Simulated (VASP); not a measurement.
# KTaO3 (001), KO below and TaO2 above, 4 units in VASP

Aim: model KTaO3 (001), KO below and TaO2 above, 4 units by a slab and find how far its highest filled level lies below the vacuum.

Calculated with VASP 6.6.1; PBE; plane waves and PAW (K_pv, O, Ta).

Report form: the programs' logs are mostly left out.

## Step 1: Starting point

The cell holds 20 atoms: 4 K, 12 O and 4 Ta. Cell: a = 3.990 Å, b = 3.990 Å, c = 31.965 Å, α = 90.0°, β = 90.0°, γ = 90.0°. It derives from KTaO3 (perovskite KTaO3). Vacuum lies along c.

## Step 2: Relaxing the slab

All atoms relax at the fixed cell.

File INCAR:

```
SYSTEM = KTaO3
PREC = Normal
ENCUT = 400
EDIFF = 1E-05
NELM = 120
ISMEAR = -1
SIGMA = 0.03
LREAL = Auto
ALGO = Fast
GGA = PE
NBANDS = 80
LORBIT = 11
LWAVE = .FALSE.
LCHARG = .FALSE.
KPAR = 4
IBRION = 2
NSW = 40
ISIF = 2
EDIFFG = -0.03
POTIM = 0.4
MAXMIX = 40
IDIPOL = 3
LDIPOL = .TRUE.
DIPOL = 0.5 0.5 0.506
```

File POSCAR:

```
KTaO3
1.0
    3.9900000000      0.0000000000      0.0000000000
    0.0000000000      3.9900000000      0.0000000000
    0.0000000000      0.0000000000     31.9650000000
K O Ta
4 12 4
Direct
    0.0000000000      0.0000000000      0.2815579540
    0.0000000000      0.0000000000      0.4063819803
    0.0000000000      0.0000000000      0.5312060066
    0.0000000000      0.0000000000      0.6560300328
    0.5000000000      0.5000000000      0.2815579540
    0.0000000000      0.5000000000      0.3439699672
    0.5000000000      0.0000000000      0.3439699672
    0.5000000000      0.5000000000      0.4063819803
    0.0000000000      0.5000000000      0.4687939934
    0.5000000000      0.0000000000      0.4687939934
    0.5000000000      0.5000000000      0.5312060066
    0.0000000000      0.5000000000      0.5936180197
    0.5000000000      0.0000000000      0.5936180197
    0.5000000000      0.5000000000      0.6560300328
    0.0000000000      0.5000000000      0.7184420460
    0.5000000000      0.0000000000      0.7184420460
    0.5000000000      0.5000000000      0.3439699672
    0.5000000000      0.5000000000      0.4687939934
    0.5000000000      0.5000000000      0.5936180197
    0.5000000000      0.5000000000      0.7184420460
```

File KPOINTS:

```
Automatic mesh
0
Gamma
8 8 1
0 0 0
```

The projector-augmented-wave data sets are K_pv, O and Ta (PBE family, release 64).

Run with:

```console
mpirun -np 4 vasp_std
```

Run time: 44 min. Hardware: 4 MPI ranks of Intel Xeon Platinum 8488C (Sapphire Rapids), shared host; peak memory 1.9 GiB.

Relaxation path (22 of 40):

| step | energy less that of the first step (eV) | largest force (eV/Å) |
| --- | --- | --- |
| 1 | 0.0000 | 4.1291 |
| 3 | -1.3663 | 2.2205 |
| 5 | -1.5713 | 1.6736 |
| 7 | -1.7073 | 1.4788 |
| 8 | -1.8163 | 0.9102 |
| 10 | -1.8457 | 1.3432 |
| 12 | -1.8538 | 1.0375 |
| 14 | -1.8859 | 0.8669 |
| 16 | -1.9608 | 1.0207 |
| 18 | -1.9692 | 1.2549 |
| 20 | -2.0409 | 0.8362 |
| 21 | -2.0513 | 1.5357 |
| 23 | -2.0818 | 0.4806 |
| 25 | -2.1083 | 0.5476 |
| 27 | -2.1581 | 0.4636 |
| 29 | -2.1876 | 0.7984 |
| 31 | -2.2163 | 0.3107 |
| 33 | -2.2222 | 0.3460 |
| 34 | -2.2289 | 0.4320 |
| 36 | -2.2364 | 0.1457 |
| 38 | -2.2370 | 0.2138 |
| 40 | -2.2393 | 0.1447 |

The atoms that moved most (Å):

| atom | dx | dy | dz | length |
| --- | --- | --- | --- | --- |
| K1 | 0.000 | 0.000 | -0.476 | 0.476 |
| O15 | 0.000 | 0.000 | 0.431 | 0.431 |
| O16 | 0.000 | 0.000 | 0.431 | 0.431 |
| Ta17 | 0.000 | 0.000 | -0.401 | 0.401 |
| O14 | 0.000 | 0.000 | 0.320 | 0.320 |
| O5 | 0.000 | 0.000 | -0.249 | 0.249 |
| K2 | 0.000 | 0.000 | -0.221 | 0.221 |
| Ta18 | 0.000 | 0.000 | -0.194 | 0.194 |

The relaxed structure:

```
K O Ta
1.0
     3.99000    0.00000    0.00000
     0.00000    3.99000    0.00000
     0.00000    0.00000   31.96500
K O Ta
4 12 4
Direct
  0.00000 0.00000 0.26665
  0.00000 0.00000 0.39946
  0.00000 0.00000 0.52989
  0.00000 0.00000 0.66156
  0.50000 0.50000 0.27378
  0.00000 0.50000 0.33802
  0.50000 0.00000 0.33802
  0.50000 0.50000 0.40503
  0.00000 0.50000 0.46925
  0.50000 0.00000 0.46925
  0.50000 0.50000 0.53528
  0.00000 0.50000 0.59913
  0.50000 0.00000 0.59913
  0.50000 0.50000 0.66605
  0.00000 0.50000 0.73192
  0.50000 0.00000 0.73192
  0.50000 0.50000 0.33144
  0.50000 0.50000 0.46273
  0.50000 0.50000 0.59286
  0.50000 0.50000 0.72344
```

The run used up its steps with a largest force of 0.14 eV/Å at its last finished step, so it is continued.

## Step 3: Going on with the relaxation

The relaxation goes on from where it stopped.

Changes to INCAR since step 2:

```diff
@@ -19,3 +19,3 @@
 EDIFFG = -0.03
-POTIM = 0.4
+POTIM = 0.25
 MAXMIX = 40
```

File POSCAR:

```
KTaO3
1.0
    3.9900000000      0.0000000000      0.0000000000
    0.0000000000      3.9900000000      0.0000000000
    0.0000000000      0.0000000000     31.9650000000
K O Ta
4 12 4
Direct
    0.0000000000      0.0000000000      0.2666540870
    0.0000000000      0.0000000000      0.3994639517
    0.0000000000      0.0000000000      0.5298906563
    0.0000000000      0.0000000000      0.6615592741
    0.5000000000      0.5000000000      0.2737797818
    0.0000000000      0.5000000000      0.3380240192
    0.5000000000      0.0000000000      0.3380240192
    0.5000000000      0.5000000000      0.4050313071
    0.0000000000      0.5000000000      0.4692461376
    0.5000000000      0.0000000000      0.4692461376
    0.5000000000      0.5000000000      0.5352823324
    0.0000000000      0.5000000000      0.5991331695
    0.5000000000      0.0000000000      0.5991331695
    0.5000000000      0.5000000000      0.6660519177
    0.0000000000      0.5000000000      0.7319163201
    0.5000000000      0.0000000000      0.7319163201
    0.5000000000      0.5000000000      0.3314366638
    0.5000000000      0.5000000000      0.4627310046
    0.5000000000      0.5000000000      0.5928635253
    0.5000000000      0.5000000000      0.7234402314
```

KPOINTS is that of step 2.

Run with:

```console
mpirun -np 4 vasp_std
```

Run time: 12 min. Hardware: 4 MPI ranks; peak memory 1.8 GiB.

The gap is read on the k-mesh alone, so it is an upper bound where the band edges lie off the mesh. The data set Ta keeps the semicore shell frozen, which is cheaper and a little less accurate. The run keeps the 8 symmetry operations of its start, so it cannot find a distortion of lower symmetry.

Step by step (22 of 31):

| step | energy less that of the first step (eV) | largest force (eV/Å) |
| --- | --- | --- |
| 1 | 0.0000 | 0.1431 |
| 2 | -0.0015 | 0.1379 |
| 4 | -0.0030 | 0.0867 |
| 5 | -0.0040 | 0.1021 |
| 7 | -0.0049 | 0.1504 |
| 8 | -0.0056 | 0.1191 |
| 10 | -0.0064 | 0.2567 |
| 11 | -0.0072 | 0.1293 |
| 12 | -0.0078 | 0.0925 |
| 14 | -0.0079 | 0.2796 |
| 15 | -0.0083 | 0.1404 |
| 17 | -0.0098 | 0.1286 |
| 18 | -0.0110 | 0.0857 |
| 20 | -0.0113 | 0.1504 |
| 21 | -0.0122 | 0.0998 |
| 22 | -0.0136 | 0.1774 |
| 24 | -0.0151 | 0.1367 |
| 25 | -0.0162 | 0.0983 |
| 27 | -0.0169 | 0.0802 |
| 28 | -0.0169 | 0.0534 |
| 30 | -0.0175 | 0.0322 |
| 31 | -0.0175 | 0.0287 |

The atoms that moved most (Å):

| atom | dx | dy | dz | length |
| --- | --- | --- | --- | --- |
| O7 | 0.000 | 0.000 | -0.083 | 0.083 |
| O6 | 0.000 | 0.000 | -0.083 | 0.083 |
| Ta17 | 0.000 | 0.000 | -0.077 | 0.077 |
| O5 | 0.000 | 0.000 | -0.077 | 0.077 |
| O16 | 0.000 | 0.000 | 0.072 | 0.072 |
| O15 | 0.000 | 0.000 | 0.072 | 0.072 |
| O14 | 0.000 | 0.000 | 0.064 | 0.064 |
| Ta20 | 0.000 | 0.000 | 0.064 | 0.064 |

The relaxed structure:

```cif
data_structure
_symmetry_space_group_name_H-M 'P 1'
_symmetry_Int_Tables_number 1
_cell_length_a 3.9900
_cell_length_b 3.9900
_cell_length_c 31.9650
_cell_angle_alpha 90.000
_cell_angle_beta 90.000
_cell_angle_gamma 90.000
_cell_volume 508.89
loop_
_atom_site_label
_atom_site_type_symbol
_atom_site_fract_x
_atom_site_fract_y
_atom_site_fract_z
_atom_site_occupancy
K1 K 0.00000 0.00000 0.26475 1
K2 K 0.00000 0.00000 0.39762 1
K3 K 0.00000 0.00000 0.53031 1
K4 K 0.00000 0.00000 0.66352 1
O5 O 0.50000 0.50000 0.27136 1
O6 O 0.00000 0.50000 0.33541 1
O7 O 0.50000 0.00000 0.33541 1
O8 O 0.50000 0.50000 0.40400 1
O9 O 0.00000 0.50000 0.46859 1
O10 O 0.50000 0.00000 0.46859 1
O11 O 0.50000 0.50000 0.53625 1
O12 O 0.00000 0.50000 0.60100 1
O13 O 0.50000 0.00000 0.60100 1
O14 O 0.50000 0.50000 0.66805 1
O15 O 0.00000 0.50000 0.73418 1
O16 O 0.50000 0.00000 0.73418 1
Ta17 Ta 0.50000 0.50000 0.32902 1
Ta18 Ta 0.50000 0.50000 0.46197 1
Ta19 Ta 0.50000 0.50000 0.59419 1
Ta20 Ta 0.50000 0.50000 0.72543 1
```

Numbers from this step:

```yaml
electronic_cycles: 211
electrons: 120
free_energy_toten: -162.9536 eV
fermi_energy: -1.138 eV
labelled_metallic_from_the_levels_on_this_mesh: no
dipole_moment: 0, 0, 0.1706 e·Å
gap_on_the_k_mesh: 1.775 eV
least_direct_gap_on_the_k_mesh: 2.648 eV
```

The run ended after 31 ionic steps, 0.018 eV below its first step, once the forces on the free atoms met EDIFFG = -0.03.

Only the dipole across the slab is computed (IDIPOL = 3); zeros along the plane are no results.

VASP counts the dipole in electrons times Å, so a positive number points the physical dipole along −c.

## Step 4: Vacuum level and density of states

A static run writes the electrostatic potential without exchange and correlation (LVHAR), which is flat in the vacuum and gives the level to count from. The dipole correction cancels the field that unlike faces would set up across the vacuum.

File INCAR:

```
SYSTEM = KTaO3
PREC = Normal
ENCUT = 400
EDIFF = 1E-06
NELM = 120
ISMEAR = -1
SIGMA = 0.03
LREAL = Auto
ALGO = Fast
GGA = PE
NBANDS = 104
LORBIT = 11
LWAVE = .FALSE.
LCHARG = .TRUE.
IDIPOL = 3
LDIPOL = .TRUE.
DIPOL = 0.5 0.5 0.506
LVHAR = .TRUE.
LVACPOTAV = .TRUE.
LELF = .TRUE.
NEDOS = 1500
```

File POSCAR:

```
KTaO3
1.0
    3.9900000000      0.0000000000      0.0000000000
    0.0000000000      3.9900000000      0.0000000000
    0.0000000000      0.0000000000     31.9650000000
K O Ta
4 12 4
Direct
    0.0000000000      0.0000000000      0.2647534231
    0.0000000000      0.0000000000      0.3976153401
    0.0000000000      0.0000000000      0.5303061743
    0.0000000000      0.0000000000      0.6635156601
    0.5000000000      0.5000000000      0.2713604486
    0.0000000000      0.5000000000      0.3354148100
    0.5000000000      0.0000000000      0.3354148100
    0.5000000000      0.5000000000      0.4040045836
    0.0000000000      0.5000000000      0.4685886274
    0.5000000000      0.0000000000      0.4685886274
    0.5000000000      0.5000000000      0.5362462720
    0.0000000000      0.5000000000      0.6009969689
    0.5000000000      0.0000000000      0.6009969689
    0.5000000000      0.5000000000      0.6680506981
    0.0000000000      0.5000000000      0.7341828528
    0.5000000000      0.0000000000      0.7341828528
    0.5000000000      0.5000000000      0.3290168003
    0.5000000000      0.5000000000      0.4619662309
    0.5000000000      0.5000000000      0.5941903519
    0.5000000000      0.5000000000      0.7254315249
```

KPOINTS is that of step 3.

Run with:

```console
mpirun -np 4 vasp_std
```

The job ended after 98 s (4 MPI ranks; peak memory 0.87 GiB).

This step gave:

```
electronic cycles                                 : 27
Fermi energy                                      : -1.212 eV
dipole moment                                     : 0, 0, 0.1694 e·Å
vacuum levels                                     : 3.739, 1.814 eV
ionisation potentials of the upper and lower face : 5.553, 3.628 eV
electron affinities of the upper and lower face   : 3.778, 1.854 eV
gap on the k-mesh                                 : 1.774 eV
least direct gap on the k-mesh                    : 2.647 eV
```

The density of states has structure finer than the step of the table below, so its rows give means over 1 eV, whole bins alone (the curve runs from -12.0 to 9.69 eV). Peaks (eV: height): total -11.5: 31.4, -11.3: 30.6, -11.1: 31.9, -3.4: 28.6; K s 6.6: 0.506, 7.8: 0.538, 8.3: 0.885, 9.2: 0.574; K p -11.5: 30.5, -11.3: 29.7, -11.1: 31.1; K d 8.3: 4.77, 8.9: 6.17, 9.2: 8.40; O s 6.6: 0.641, 7.6: 0.631, 7.8: 0.716, 8.3: 0.686.

Means over bins of 0.090 eV. Table of density of states by energy, zero at the valence-band top; means over each step; 7 of 9 lines; values in states/eV/cell:

| energy (eV) | total | K s | K p | K d | O s | O p | Ta s |
| --- | --- | --- | --- | --- | --- | --- | --- |
| -11 | 14.1 | 2.8e-4 | 13.7 | 5.2e-4 | 0.110 | 0.0525 | 0.00265 |
| -10 | 0 | 0 | 0 | 0 | 0 | 0 | 0 |
| -9 | 0 | 0 | 0 | 0 | 0 | 0 | 0 |
| -8 | 0 | 0 | 0 | 0 | 0 | 0 | 0 |
| -7 | 0 | 0 | 0 | 0 | 0 | 0 | 0 |
| -6 | 1.21 | 1.2e-4 | 0.00143 | 0.00121 | 0.00191 | 0.623 | 0.231 |
| -5 | 7.87 | 0.0240 | 0.0319 | 0.0115 | 0.0365 | 4.04 | 0.878 |
| -4 | 13.4 | 0.138 | 0.287 | 0.0569 | 0.0597 | 6.60 | 0.431 |
| -3 | 17.0 | 0.0646 | 0.340 | 0.126 | 0.0516 | 9.01 | 0.242 |
| -2 | 15.2 | 0.0533 | 0.216 | 0.116 | 0.0711 | 9.43 | 0.194 |
| -1 | 16.0 | 0.0262 | 0.153 | 0.121 | 0.0369 | 11.1 | 0.0218 |
| 0 | 1.25 | 3.4e-4 | 0.00258 | 0.00498 | 0.00105 | 0.940 | 3.6e-6 |
| 1 | 0 | 0 | 0 | 0 | 0 | 0 | 0 |
| 2 | 0.476 | 6.1e-5 | 1.1e-4 | 0.00423 | 1.0e-4 | 0.0279 | 9.8e-5 |
| 3 | 4.61 | 0.0186 | 0.0194 | 0.0463 | 0.0213 | 0.545 | 0.00886 |
| 4 | 11.1 | 0.0610 | 0.0882 | 0.0988 | 0.0636 | 1.72 | 0.0499 |
| 5 | 11.6 | 0.0721 | 0.135 | 0.172 | 0.0750 | 1.93 | 0.0830 |
| 6 | 4.27 | 0.139 | 0.0876 | 0.133 | 0.111 | 0.264 | 0.0547 |
| 7 | 8.81 | 0.337 | 0.273 | 0.688 | 0.447 | 0.548 | 0.272 |
| 8 | 12.6 | 0.528 | 0.604 | 2.80 | 0.560 | 1.09 | 0.266 |
| 9 | 13.9 | 0.452 | 0.857 | 6.11 | 0.374 | 1.41 | 0.0741 |

The planar average of the electrostatic potential oscillates, so the rows of the table below give means over windows of 2 Å about each position, cut where the curve ends. Its maxima inside the range that stand out by 2 % of the span (Å: eV): 7.9: 3.22, 9.3: 1.82, 12.2: 3.58, 13.5: 1.99, 16.5: 3.31, 17.8: 1.73, 20.7: 3.00, 22.0: 1.46. Its minima: 7.4: 2.75, 8.7: -0.0768, 10.7: -9.89, 13.0: 0.276, 14.9: -10.0, 17.2: 0.0402, 19.2: -10.3, 21.4: -0.228, 23.4: -9.70.

Zero at the Fermi level. Planar average of the electrostatic potential against height; means over each step:

| height (Å) | planar average of the electrostatic potential (eV) |
| --- | --- |
| 0 | 3.29 |
| 2 | 3.03 |
| 4 | 3.03 |
| 6 | 3.01 |
| 8 | 1.97 |
| 10 | -3.34 |
| 12 | 1.01 |
| 14 | -2.16 |
| 16 | -0.385 |
| 18 | -1.25 |
| 20 | -1.90 |
| 22 | -0.437 |
| 24 | -2.01 |
| 26 | 4.91 |
| 28 | 4.95 |
| 30 | 4.95 |

Density of states in the PAW spheres, an atom over height of the layer and energy from the Fermi level.

Values in states/eV, 22 rows by 16 columns, each cell a mean:
```
0.00 0.00 0.00 0.00 0.00 0.00 0.00 0.00 0.00 0.00 0.00 0.00 0.00 0.00 0.00 0.00
0.00 0.00 0.00 0.00 0.00 0.00 0.00 0.00 0.00 0.00 0.00 0.00 0.00 0.00 0.00 0.00
0.00 0.00 0.00 0.01 0.00 0.00 0.00 0.00 0.00 0.00 0.00 0.00 0.00 0.00 0.00 0.02
0.00 0.00 0.00 0.24 0.00 0.00 0.00 0.18 0.00 0.00 0.00 0.01 0.00 0.00 0.00 0.24
0.05 0.72 0.02 0.87 0.03 0.64 0.02 0.58 0.02 0.12 0.01 0.27 0.01 0.01 0.02 0.44
0.09 1.29 0.13 1.36 0.10 0.70 0.09 0.96 0.05 0.75 0.04 0.76 0.04 0.34 0.07 0.87
0.08 0.78 0.21 1.08 0.16 1.30 0.26 1.48 0.13 0.84 0.18 1.24 0.09 0.95 0.14 1.27
0.07 1.14 0.61 0.55 0.10 0.90 0.45 0.82 0.15 1.29 0.28 1.20 0.15 0.67 0.34 1.08
0.11 2.24 1.26 0.47 0.07 1.07 0.66 0.43 0.07 0.54 0.39 0.69 0.09 0.38 0.39 0.62
0.08 0.70 0.87 0.56 0.09 0.52 0.66 0.53 0.07 0.70 0.62 0.49 0.07 0.67 0.75 0.61
0.10 0.64 1.30 0.79 0.14 0.62 0.97 0.63 0.12 0.81 0.83 0.57 0.08 0.59 0.89 0.59
0.14 0.76 1.60 0.82 0.20 0.92 1.63 0.95 0.21 1.52 1.62 0.83 0.17 1.16 1.55 0.77
0.08 0.27 0.82 0.44 0.15 0.46 0.84 0.47 0.16 0.63 1.10 0.61 0.20 1.05 1.11 0.50
0.03 0.17 1.48 0.74 0.13 0.97 1.55 0.58 0.14 0.43 0.86 0.45 0.17 1.06 1.33 0.51
0.01 0.07 0.26 0.07 0.03 0.50 0.97 0.36 0.08 0.31 1.32 0.71 0.11 0.61 0.98 0.39
0.00 0.01 1.13 0.53 0.01 0.14 0.66 0.21 0.02 0.51 0.82 0.15 0.02 0.74 0.87 0.22
0.00 0.01 0.87 0.40 0.01 0.12 1.32 0.55 0.02 0.46 1.39 0.43 0.02 0.63 1.60 0.58
0.00 0.00 0.11 0.05 0.00 0.00 0.54 0.24 0.00 0.02 0.98 0.45 0.01 0.04 0.47 0.20
0.00 0.00 0.00 0.00 0.00 0.00 0.00 0.00 0.00 0.00 0.25 0.12 0.00 0.01 0.00 0.00
0.00 0.00 0.00 0.00 0.00 0.00 0.00 0.00 0.00 0.00 0.00 0.00 0.00 0.00 0.00 0.00
0.00 0.00 0.00 0.00 0.00 0.00 0.00 0.00 0.00 0.00 0.00 0.00 0.00 0.00 0.00 0.00
0.00 0.00 0.00 0.00 0.00 0.00 0.00 0.00 0.00 0.00 0.00 0.00 0.00 0.00 0.00 0.00
```
Columns: height of the layer (Å) from 8.5 to 23.5 (not evenly spaced); rows upwards: energy from the Fermi level (eV) from -7.9 to 0.5.

ELF in the ca plane at fractional y = 0.500, with atoms of O and Ta within 0.2 Å of it. It is the smooth field of the valence electrons, not physical close to the nuclei.

Ten even steps from '0' (0.00) to '9' (0.83), each cell a mean:
```
98799400002798897200004897996100015997996530
68985102211379984012211589972012212689975341
13431147873123421158862124321368741134331131
00001389997100001699994000002799982000000012
00001598588200002896696100014995783000000000
00001599798200001798895000013998983000000012
01110279995101111389983011111599961011110021
36763014541246752025531257741135521367753142
89997200001699996100002799994000014899986330
97599500003896698300005985796100016985997530
```
Columns run along c (16.0 Å, from fractional 0.31 to 0.82 of the cell), rows up along a (4.0 Å). Atoms in or near the plane, at fractional coordinates: O at (0.34, 0.00), O at (0.40, 0.50), O at (0.47, 0.00), O at (0.54, 0.50), O at (0.60, 0.00), O at (0.67, 0.50), O at (0.73, 0.00), Ta at (0.33, 0.50), Ta at (0.46, 0.50), Ta at (0.59, 0.50), Ta at (0.73, 0.50).

Valence density in the ca plane at fractional y = 0.500, with atoms of O and Ta within 0.2 Å of it. It is the smooth field of the valence electrons, not physical close to the nuclei.

Ten steps, logarithmic in the rise over the least value, from '0' (0.0 e/Å³) to '9' (7.3 e/Å³), each cell a mean:
```
00000000000000000000012589853100013689742000
00000000000000000011112356542111112466531111
00000000000000000134433344322234432344322344
00000000000000001357764333322468753333323577
00000000000000001479985334433589964234434799
00000000000000001369975333433589864333334699
00000000000000000245653333322356543343322456
00000000000000000112222345432122222355421222
00000000000000000000112468752101113578631101
00000000000000000000012589963100013799842000
```
Columns run along c (16.0 Å, from fractional 0.05 to 0.55 of the cell), rows up along a (4.0 Å). Atoms in or near the plane, at fractional coordinates: O at (0.27, 0.50), O at (0.34, 0.00), O at (0.40, 0.50), O at (0.47, 0.00), O at (0.54, 0.50), Ta at (0.33, 0.50), Ta at (0.46, 0.50).

Electrostatic potential energy in the ca plane at fractional y = 0.500, with atoms of O and Ta within 0.2 Å of it. With pseudopotentials it is smooth inside the atoms' cores, unlike the true potential.

Values in eV, 6 rows by 16 columns, each cell a mean:
```
  2   2   2   2   2   2   2   3  -5 -26   3   3   0 -30   1   3
  2   2   2   2   2   3   3   0  -9 -12   0   0  -6 -14  -2   0
  2   2   2   2   2   3  -7 -36 -21 -25  -7 -40 -18 -28  -8 -37
  2   2   2   2   2   3  -3 -26 -18 -22  -4 -28 -15 -25  -6 -26
  2   2   2   2   2   2   3   2  -5 -10   2   3  -3 -11   0   3
  2   2   2   2   2   2   2   3  -7 -36   3   3   0 -41  -1   3
```
Columns run along c (16.0 Å, from fractional 0.05 to 0.55 of the cell; values clipped at the 3rd and 97th percentile), rows up along a (4.0 Å). Atoms in or near the plane, at fractional coordinates: O at (0.27, 0.50), O at (0.34, 0.00), O at (0.40, 0.50), O at (0.47, 0.00), O at (0.54, 0.50), Ta at (0.33, 0.50), Ta at (0.46, 0.50).

The map of layer states is cut here 0.5 eV above the Fermi level, so it leaves out the states above that.

The vacuum level lies 5.55 eV above the highest filled level at the upper face; the two faces differ by 1.92 eV, the step that the slab's dipole of 0.169 e·Å makes.

VASP counts the dipole in electrons times Å, so a positive number points the physical dipole along −c.

The program found no field-free point at its default tolerance, but its printed level agrees with the flat part of the planar average.

[end of part 1 of 2]

[Lines on the potential files, build, host, timing and source positions are cut from VASP's logs without a mark.]

[Logs are printed without paths, hosts, clocks, repeated set-up lines and the standing remarks that a program may print on its own settings, such as how far it seeks lower states.]

[Hosts, paths, dates, database ids (printed as entryN), source tags and the programs' standing remarks are cut or masked in the printed files.]

[In band tables of VASP the shares of atoms and orbitals are scaled to a sum of 1 inside the atoms' spheres.]

[Runs that stopped without an error message from VASP are left out.]
